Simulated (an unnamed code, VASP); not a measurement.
# HfSeS: VASP beside the unnamed code

Aim: how closely do two programs agree when they are given the same cell, functional and k mesh? The cell is taken from a series of runs on this material, whose earlier steps may have relaxed, scaled, displaced or heated it; both programs get it as it stands.

Main program and level: unnamed code; plane waves, with VASP 6.6.1 beside it; LDA.

### Step 1. The structure

The cell holds 3 atoms: 1 Hf, 1 S and 1 Se. Cell: a = 3.511 Å, b = 3.511 Å, c = 30.000 Å, α = 90.0°, β = 90.0°, γ = 120.0°. Vacuum lies along c.

Coordinates:

```xyz
3
Lattice="3.5105 0.0000 0.0000 -1.7553 3.0402 0.0000 0.0000 0.0000 30.0000" Properties=species:S:1:pos:R:3
Hf    0.0000    0.0000   10.0410
S     0.0000    2.0268   11.4753
Se    1.7553    1.0134    8.3836
```

### Step 2. VASP: zone-centre phonons, LDA

Second derivatives magnify differences that forces hide, and they need a tight electronic threshold.

Lines of VASP's logs that name or quote its potential files are left out.

Input file INCAR:

```
SYSTEM = HfSeS
PREC = Accurate
ENCUT = 500
EDIFF = 1E-08
NELM = 120
ISMEAR = 0
SIGMA = 0.02
LREAL = .FALSE.
ALGO = Normal
GGA = PW92
NBANDS = 17
LASPH = .TRUE.
LORBIT = 11
LWAVE = .FALSE.
LCHARG = .FALSE.
ISIF = 2
IBRION = 8
GGA_COMPAT = .FALSE.
NELMDL = -8
KPAR = 2
```

Input file POSCAR:

```
HfSeS
1.0
    3.5105013895      0.0000000000      0.0000000000
   -1.7552506947      3.0401833833      0.0000000000
    0.0000000000      0.0000000000     30.0000000000
Hf S Se
1 1 1
Direct
    0.0000000000      0.0000000000      0.3347015016
    0.3333333333      0.6666666667      0.3825105995
    0.6666666667      0.3333333333      0.2794545654
```

Input file KPOINTS:

```
Automatic mesh
0
Gamma
12 12 1
0 0 0
```

Potentials, in the order of the species: Hf_pv, S and Se (LDA family, release 64).

On the command line:

```
$ mpirun -np 2 vasp_std
```

Numbers of over 12 decimals in the logs are rounded to 6 here.

The program printed:

```text
[banner, memory and clock lines left out]
running    2 mpi-ranks, on    1 nodes
 distrk:  each k-point on    1 cores,    2 groups
 distr:  one band on    1 cores,    1 groups

 POSCAR found type information on POSCAR HfS Se
 POSCAR found :  3 types and       3 ions
|                                                                             |
|               ----> ADVICE to this user running VASP <----                  |
|                                                                             |
|     You enforced a specific xc type in the INCAR file but a different       |
|     [... a line on the potential file left out ...]
|     I HOPE YOU KNOW WHAT YOU ARE DOING!                                     |
|                                                                             |

 LDA part: xc-table for (Slater(with rela. corr.)+PW92), standard interpolation
 POSCAR, INCAR and KPOINTS ok, starting setup
 FFT: planning ... GRIDC
 FFT: planning ... GRID_SOFT
 FFT: planning ... GRID
 WAVECAR not read
 entering main loop
       N       E                     dE             d eps       ncg     rms          rms(c)
DAV:   1     0.110308473446E+03    0.11031E+03   -0.90747E+03   798   0.891E+02
DAV:   2    -0.116432335836E+02   -0.12195E+03   -0.11847E+03   869   0.168E+02
DAV:   3    -0.249270237904E+02   -0.13284E+02   -0.13223E+02   887   0.562E+01
DAV:   4    -0.251275818106E+02   -0.20056E+00   -0.20005E+00   955   0.841E+00
DAV:   5    -0.251325618671E+02   -0.49801E-02   -0.49769E-02   899   0.122E+00
DAV:   6    -0.251327742004E+02   -0.21233E-03   -0.21227E-03   972   0.253E-01
DAV:   7    -0.251327841662E+02   -0.99658E-05   -0.99642E-05   913   0.519E-02
DAV:   8    -0.251327846666E+02   -0.50037E-06   -0.50031E-06   988   0.112E-02    0.567E+01
DAV:   9    -0.238843321829E+02    0.12485E+01   -0.36485E+00   748   0.906E+00    0.398E+01
DAV:  10    -0.238071650552E+02    0.77167E-01   -0.18044E+00   898   0.756E+00    0.919E+00
DAV:  11    -0.237306364658E+02    0.76529E-01   -0.32642E-01   821   0.342E+00    0.248E+00
DAV:  12    -0.237286721691E+02    0.19643E-02   -0.35527E-02   928   0.106E+00    0.501E-01
DAV:  13    -0.237285624080E+02    0.10976E-03   -0.29309E-03   904   0.314E-01    0.176E-01
DAV:  14    -0.237286662981E+02   -0.10389E-03   -0.38086E-04   854   0.114E-01    0.215E-01
[...]
DAV:  23    -0.237299948764E+02   -0.95355E-05   -0.27938E-07   844   0.168E-03    0.371E-04
DAV:  25    -0.237300028745E+02   -0.20103E-05   -0.20092E-08   822   0.470E-04    0.532E-04
DAV:  26    -0.237300043229E+02   -0.14484E-05   -0.18008E-08   728   0.355E-04    0.538E-04
DAV:  27    -0.237300053511E+02   -0.10282E-05   -0.11618E-08   713   0.288E-04    0.154E-04
DAV:  28    -0.237300055356E+02   -0.18450E-06   -0.86630E-10   791   0.151E-04    0.144E-04
DAV:  29    -0.237300055893E+02   -0.53647E-07    0.30105E-10   655   0.630E-05    0.127E-04
DAV:  30    -0.237300056717E+02   -0.82434E-07   -0.50826E-11   618   0.732E-05    0.159E-05
DAV:  31    -0.237300056758E+02   -0.40525E-08    0.40637E-10   638   0.214E-05
   1 F= -.23730006E+02 E0= -.23730003E+02  d E =-.586925E-05
 Linear response reoptimize wavefunctions to high precision
DAV:   1    -0.237300056789E+02   -0.31846E-08    0.42401E-10   638   0.133E-05
DAV:   2    -0.237300056791E+02   -0.16189E-09    0.42346E-10   587   0.426E-06
DAV:   3    -0.237300056791E+02   -0.24556E-10    0.43061E-10   431   0.192E-06
 Linear response DOF=           6
 Linear response progress:
  Degree of freedom:   1/  6
       N       E                     dE             d eps       ncg     rms          rms(c)
RMM:   1    -0.214883055568E+00   -0.21488E+00    0.40212E+00  2744   0.122E+01
RMM:   2    -0.217310730273E+00   -0.24277E-02   -0.39376E-02  3911   0.128E+00    0.573E-01
RMM:   3    -0.216932633063E+00    0.37810E-03   -0.17837E-03  5214   0.197E-01    0.212E-01
RMM:   4    -0.216598200928E+00    0.33443E-03   -0.18069E-04  5422   0.700E-02    0.148E-01
RMM:   5    -0.216291090812E+00    0.30711E-03   -0.43525E-05  5303   0.379E-02    0.127E-02
RMM:   6    -0.216267217196E+00    0.23874E-04   -0.33517E-06  5887   0.114E-02    0.588E-03
RMM:   7    -0.216269944970E+00   -0.27278E-05   -0.88126E-07  5413   0.434E-03    0.479E-03
RMM:   8    -0.216268664905E+00    0.12801E-05    0.37595E-07  5865   0.147E-03    0.284E-03
RMM:   9    -0.216267898834E+00    0.76607E-06    0.42172E-07  6112   0.643E-04    0.308E-04
RMM:  10    -0.216267891563E+00    0.72720E-08    0.10559E-07  6097   0.260E-04    0.111E-04
RMM:  11    -0.216267943191E+00   -0.51628E-07    0.34046E-08  6205   0.130E-04    0.864E-05
RMM:  12    -0.216267946093E+00   -0.29026E-08    0.48248E-08  5912   0.727E-05    0.124E-04
 first order change of Fermi-energy  -0.18850E-03
 force on displaced ion       1 direction 1 :  -3.552   0.000  -0.000
 Linear response progress:
  Degree of freedom:   2/  6
       N       E                     dE             d eps       ncg     rms          rms(c)
RMM:   1    -0.277253954027E+00   -0.27725E+00    0.41781E+00   709   0.123E+01
RMM:   2    -0.280171793008E+00   -0.29178E-02   -0.42526E-02  1006   0.131E+00    0.571E-01
RMM:   3    -0.279151123061E+00    0.10207E-02   -0.26356E-03  1249   0.244E-01    0.295E-01
RMM:   4    -0.278701293541E+00    0.44983E-03   -0.32357E-04  1375   0.868E-02    0.199E-01
[...]
RMM:   4    -0.102045265478E+00   -0.60294E-03   -0.38646E-04  4382   0.957E-02    0.258E-02
RMM:   5    -0.101867344869E+00    0.17792E-03   -0.26566E-05  4426   0.269E-02    0.133E-02
RMM:   6    -0.101839444900E+00    0.27900E-04   -0.26659E-06  4655   0.824E-03    0.608E-03
RMM:   7    -0.101871824384E+00   -0.32379E-04   -0.92921E-07  4311   0.466E-03    0.237E-03
RMM:   8    -0.101864007751E+00    0.78166E-05   -0.35860E-08  4599   0.118E-03    0.167E-03
RMM:   9    -0.101863885029E+00    0.12272E-06    0.15470E-08  4691   0.285E-04    0.152E-03
RMM:  10    -0.101860145076E+00    0.37400E-05   -0.44233E-09  4155   0.636E-04    0.153E-03
RMM:  11    -0.101859094121E+00    0.10510E-05   -0.84678E-08  4654   0.229E-04    0.379E-04
RMM:  12    -0.101859352943E+00   -0.25882E-06   -0.16687E-07  4644   0.635E-05    0.155E-04
RMM:  13    -0.101859424564E+00   -0.71621E-07   -0.13063E-08  4805   0.228E-05    0.427E-05
RMM:  14    -0.101859499313E+00   -0.74749E-07    0.38411E-08  4528   0.213E-05    0.299E-05
RMM:  15    -0.101859471888E+00    0.27425E-07    0.61470E-08  4543   0.966E-06    0.399E-06
RMM:  16    -0.101859467375E+00    0.45134E-08   -0.72635E-10  3823   0.696E-06    0.626E-07
 first order change of Fermi-energy   0.96516E-04
 force on displaced ion       2 direction 1 :  -5.532   0.001   0.001
 Linear response progress:
  Degree of freedom:   4/  6
       N       E                     dE             d eps       ncg     rms          rms(c)
RMM:   1    -0.146927027214E+00   -0.14693E+00    0.29744E-02  1579   0.193E+00
RMM:   2    -0.145679421795E+00    0.12476E-02   -0.33477E-03  1096   0.342E-01    0.666E-01
RMM:   3    -0.145590608043E+00    0.88814E-04   -0.84024E-04  1129   0.124E-01    0.353E-01
RMM:   4    -0.145704037422E+00   -0.11343E-03   -0.16596E-04  1141   0.565E-02    0.608E-02
RMM:   5    -0.145686938477E+00    0.17099E-04   -0.97747E-06  1165   0.147E-02    0.194E-02
RMM:   6    -0.145632149363E+00    0.54789E-04   -0.46955E-06  1068   0.887E-03    0.374E-03
RMM:   7    -0.145642659356E+00   -0.10510E-04   -0.29954E-07  1154   0.276E-03    0.273E-03
RMM:   8    -0.145653861858E+00   -0.11203E-04   -0.36351E-07  1096   0.223E-03    0.766E-04
RMM:   9    -0.145650188430E+00    0.36734E-05   -0.47859E-10  1111   0.592E-04    0.390E-04
RMM:  10    -0.145647702158E+00    0.24863E-05   -0.46326E-08  1151   0.570E-04    0.190E-04
RMM:  11    -0.145648130296E+00   -0.42814E-06   -0.35162E-09  1150   0.159E-04    0.983E-05
RMM:  12    -0.145647358018E+00    0.77228E-06   -0.30642E-08  1209   0.412E-04    0.124E-04
RMM:  13    -0.145646959292E+00    0.39873E-06    0.64188E-09  1215   0.115E-04    0.610E-05
RMM:  14    -0.145646883241E+00    0.76052E-07    0.26700E-08  1228   0.697E-05    0.322E-05
RMM:  15    -0.145646888907E+00   -0.56665E-08    0.25338E-08  1258   0.658E-05    0.105E-05
 first order change of Fermi-energy  -0.10276E+01
 force on displaced ion       2 direction 3 :   0.000  -0.000 -11.314
 Linear response progress:
  Degree of freedom:   5/  6
       N       E                     dE             d eps       ncg     rms          rms(c)
RMM:   1    -0.756410178732E-01   -0.75641E-01    0.58240E-02  6176   0.139E+00
RMM:   2    -0.774886869179E-01   -0.18477E-02   -0.22989E-03  4528   0.245E-01    0.358E-01
RMM:   3    -0.776719357871E-01   -0.18325E-03   -0.37002E-04  4391   0.865E-02    0.227E-01
RMM:   4    -0.781447911524E-01   -0.47286E-03   -0.22002E-04  4337   0.747E-02    0.280E-02
RMM:   5    -0.780147421056E-01    0.13005E-03   -0.18154E-05  4320   0.214E-02    0.168E-02
RMM:   6    -0.780038758268E-01    0.10866E-04   -0.20505E-06  4743   0.646E-03    0.836E-03
RMM:   7    -0.780206092379E-01   -0.16733E-04   -0.38187E-07  4344   0.323E-03    0.336E-03
RMM:   8    -0.780179887992E-01    0.26204E-05   -0.30946E-08  4676   0.835E-04    0.232E-03
RMM:   9    -0.780178432697E-01    0.14553E-06   -0.15911E-08  4557   0.284E-04    0.643E-04
RMM:  10    -0.780171155201E-01    0.72775E-06   -0.10403E-08  4306   0.294E-04    0.129E-04
RMM:  11    -0.780170423165E-01    0.73204E-07   -0.30786E-08  4703   0.764E-05    0.244E-05
RMM:  12    -0.780170758227E-01   -0.33506E-07   -0.26602E-08  4879   0.291E-05    0.129E-05
RMM:  13    -0.780170952526E-01   -0.19430E-07   -0.78166E-09  4787   0.111E-05    0.322E-06
RMM:  14    -0.780171030535E-01   -0.78009E-08   -0.18978E-09  4294   0.616E-06    0.481E-06
 first order change of Fermi-energy   0.95115E-04
 force on displaced ion       3 direction 1 :  -3.595   0.000  -0.001
 Linear response progress:
  Degree of freedom:   6/  6
       N       E                     dE             d eps       ncg     rms          rms(c)
RMM:   1    -0.124520575800E+00   -0.12452E+00    0.72315E-02  1577   0.145E+00
RMM:   2    -0.124311854698E+00    0.20872E-03   -0.23169E-03  1137   0.245E-01    0.629E-01
RMM:   3    -0.124195212536E+00    0.11664E-03   -0.36322E-04  1141   0.854E-02    0.367E-01
RMM:   4    -0.124285049237E+00   -0.89837E-04   -0.15015E-04  1061   0.539E-02    0.471E-02
RMM:   5    -0.124272851371E+00    0.12198E-04   -0.94527E-06  1104   0.154E-02    0.173E-02
RMM:   6    -0.124224756552E+00    0.48095E-04   -0.66470E-06  1101   0.105E-02    0.340E-03
RMM:   7    -0.124235375164E+00   -0.10619E-04   -0.34166E-07  1135   0.284E-03    0.306E-03
RMM:   8    -0.124242086362E+00   -0.67112E-05   -0.18177E-07  1077   0.177E-03    0.785E-04
RMM:   9    -0.124240842958E+00    0.12434E-05   -0.21578E-08  1113   0.581E-04    0.725E-04
RMM:  10    -0.124241822407E+00   -0.97945E-06   -0.31742E-08  1190   0.481E-04    0.820E-04
RMM:  11    -0.124241861412E+00   -0.39005E-07    0.12741E-09  1133   0.183E-04    0.121E-04
RMM:  12    -0.124242140221E+00   -0.27881E-06   -0.57684E-09  1205   0.182E-04    0.105E-04
RMM:  13    -0.124242397363E+00   -0.25714E-06   -0.11064E-08  1243   0.154E-04    0.299E-04
RMM:  14    -0.124242566667E+00   -0.16930E-06    0.42087E-08  1241   0.804E-05    0.180E-04
RMM:  15    -0.124242590111E+00   -0.23444E-07    0.23230E-08  1248   0.528E-05    0.340E-05
RMM:  16    -0.124242612049E+00   -0.21938E-07   -0.12047E-09  1248   0.311E-05    0.805E-06
RMM:  17    -0.124242633329E+00   -0.21280E-07   -0.14690E-08  1206   0.223E-05    0.385E-05
RMM:  18    -0.124242648081E+00   -0.14751E-07    0.96471E-09  1201   0.184E-05    0.108E-05
RMM:  19    -0.124242646644E+00    0.14364E-08    0.61703E-09  1113   0.919E-06    0.583E-06
 first order change of Fermi-energy  -0.77214E+00
 force on displaced ion       3 direction 3 :  -0.000   0.000 -11.450
 Linear response finished
```

From OUTCAR (step 2):

```text
ion  position               nearest neighbor table
   1  0.000  0.000  0.335-   2 2.48   2 2.48   2 2.48   3 2.62   3 2.62   3 2.62
   2  0.333  0.667  0.383-   1 2.48   1 2.48   1 2.48
   3  0.667  0.333  0.279-   1 2.62   1 2.62   1 2.62

  LATTYP: Found a hexagonal cell.
 ALAT       =     3.5105013895
 C/A-ratio  =     8.5457878153

 Subroutine GETGRP returns: Found  6 space group operations
 (whereof  6 operations were pure point group operations)

The static configuration has the point symmetry C_3v.

 Found     19 irreducible k-points:

   k-points           NKPTS =     19   k-points in BZ     NKDIM =     19   number of bands    NBANDS=     17

   dimension x,y,z NGX =    28 NGY =   28 NGZ =  224
   dimension x,y,z NGXF=    56 NGYF=   56 NGZF=  448

   ENCUT  =  500.0 eV  36.75 Ry    6.06 a.u.   6.40  6.40 54.70*2*pi/ulx,y,z

   NELECT =      22.0000    total number of electrons

 k-points in reciprocal lattice and weights: Automatic mesh
   0.00000000  0.00000000  0.00000000       0.007
   0.08333333 -0.00000000  0.00000000       0.042
   0.16666667  0.00000000  0.00000000       0.042
   0.25000000  0.00000000  0.00000000       0.042
   0.33333333 -0.00000000  0.00000000       0.042
   0.41666667  0.00000000  0.00000000       0.042
   0.50000000  0.00000000  0.00000000       0.021
   0.08333333  0.08333333  0.00000000       0.042
   0.16666667  0.08333333  0.00000000       0.083
[...]
0.33333333  0.25000000  0.00000000       0.083
   0.33333333  0.33333333  0.00000000       0.014

 average (electrostatic) potential at core
       1 -46.4498       2 -95.2789       3 -67.3180

  Total        2.1152167      2.1152167     -0.0837480      0.0000000      0.0000000     -0.0000000
  in kB       10.5846199     10.5846199     -0.4190780      0.0000000      0.0000000     -0.0000000
  external PRESSURE =       6.9167206 kB  Pullay stress =       0.0000000 kB

  energy-cutoff  :      500.00
  volume of cell :      320.18
      direct lattice vectors                 reciprocal lattice vectors
     3.510501389  0.000000000  0.000000000     0.284859594  0.164463763  0.000000000
    -1.755250695  3.040183383  0.000000000     0.000000000  0.328927526  0.000000000
     0.000000000  0.000000000 30.000000000     0.000000000  0.000000000  0.033333333

 POSITION                                       TOTAL-FORCE (eV/Angst)
 -----------------------------------------------------------------------------------
      0.00000      0.00000     10.04105        -0.000000      0.000000      0.024641
     -0.00000      2.02679     11.47532        -0.000000      0.000000     -0.035730
      1.75525      1.01339      8.38364         0.000000     -0.000000      0.011089
 -----------------------------------------------------------------------------------
    total drift:                               -0.000000      0.000000      0.000161

 Eigenvectors and eigenvalues of the dynamical matrix
 ----------------------------------------------------

   1 f  =    9.959510 THz    62.577449 2PiTHz  332.213506 cm-1    41.189207 meV
             X         Y         Z           dx          dy          dz
      0.000000  0.000000 10.041045     0.000000    0.000000    0.387202
     -0.000000  2.026789 11.475318     0.000000   -0.000000   -0.921980
      1.755251  1.013394  8.383637    -0.000000   -0.000000    0.005253

   2 f  =    6.980936 THz    43.862513 2PiTHz  232.858950 cm-1    28.870817 meV
             X         Y         Z           dx          dy          dz
      0.000000  0.000000 10.041045     0.000000    0.000000    0.483287
     -0.000000  2.026789 11.475318     0.000000   -0.000000    0.198106
      1.755251  1.013394  8.383637    -0.000000   -0.000000   -0.852753

   3 f  =    6.972370 THz    43.808694 2PiTHz  232.573235 cm-1    28.835393 meV
             X         Y         Z           dx          dy          dz
      0.000000  0.000000 10.041045     0.151356    0.089382   -0.000000
     -0.000000  2.026789 11.475318    -0.799402   -0.472079   -0.000000
      1.755251  1.013394  8.383637     0.281925    0.166488   -0.000000

   4 f  =    6.972370 THz    43.808694 2PiTHz  232.573235 cm-1    28.835393 meV
             X         Y         Z           dx          dy          dz
      0.000000  0.000000 10.041045     0.089382   -0.151356    0.000000
     -0.000000  2.026789 11.475318    -0.472079    0.799402   -0.000000
      1.755251  1.013394  8.383637     0.166488   -0.281925   -0.000000

   5 f  =    3.088269 THz    19.404167 2PiTHz  103.013571 cm-1    12.772049 meV
             X         Y         Z           dx          dy          dz
      0.000000  0.000000 10.041045    -0.511165   -0.301856   -0.000000
     -0.000000  2.026789 11.475318     0.142380    0.084079   -0.000000
      1.755251  1.013394  8.383637     0.678146    0.400462   -0.000000

   6 f  =    3.088269 THz    19.404167 2PiTHz  103.013571 cm-1    12.772049 meV
             X         Y         Z           dx          dy          dz
      0.000000  0.000000 10.041045    -0.301856    0.511165    0.000000
     -0.000000  2.026789 11.475318     0.084079   -0.142380    0.000000
      1.755251  1.013394  8.383637     0.400462   -0.678146    0.000000

   7 f/i=    0.000689 THz     0.004326 2PiTHz    0.022968 cm-1     0.002848 meV
             X         Y         Z           dx          dy          dz
      0.000000  0.000000 10.041045    -0.175918   -0.765342    0.000000
     -0.000000  2.026789 11.475318    -0.074552   -0.324343    0.000000
      1.755251  1.013394  8.383637    -0.116949   -0.508794    0.000000

   8 f/i=    0.000689 THz     0.004326 2PiTHz    0.022968 cm-1     0.002848 meV
             X         Y         Z           dx          dy          dz
      0.000000  0.000000 10.041045    -0.765342    0.175918   -0.000000
     -0.000000  2.026789 11.475318    -0.324343    0.074552   -0.000000
      1.755251  1.013394  8.383637    -0.508794    0.116949   -0.000000

   9 f/i=    0.000809 THz     0.005085 2PiTHz    0.026993 cm-1     0.003347 meV
             X         Y         Z           dx          dy          dz
      0.000000  0.000000 10.041045     0.000000    0.000000    0.785181
     -0.000000  2.026789 11.475318     0.000000    0.000000    0.332726
      1.755251  1.013394  8.383637     0.000000    0.000000    0.522288

 ELASTIC MODULI CONTR FROM IONIC RELAXATION (kBar)
 Direction    XX          YY          ZZ          XY          YZ          ZX
 --------------------------------------------------------------------------------
 XX        -106.7940    -56.2489   -159.7808     -0.0000     66.2207      0.0000
 YY         -56.2489   -106.7940   -159.7808     -0.0000    -66.2207     -0.0000
 ZZ        -159.7808   -159.7808   -316.3913     -0.0000     -0.0000      0.0000
 XY          -0.0000     -0.0000     -0.0000    -25.2725     -0.0000     61.7335
 YZ          66.2207    -66.2207     -0.0000     -0.0000   -179.2212     -0.0000
 ZX           0.0000     -0.0000      0.0000     61.7335     -0.0000   -153.8468
 --------------------------------------------------------------------------------
```

Harder data sets than Hf_pv exist (the GW ones), and pressures, volumes and forces can shift noticeably with them.

(Continued in part 2 of 2.)

[Lines on the potential files, build, host, timing and source positions are cut from VASP's logs without a mark.]

[Logs are printed without paths, hosts, clocks, repeated set-up lines and the standing remarks that a program may print on its own settings, such as how far it seeks lower states.]

[Hosts, paths, dates, database ids (printed as entryN), source tags and the programs' standing remarks are cut or masked in the printed files.]

[VASP runs that did not converge can be left out without a line of their own.]
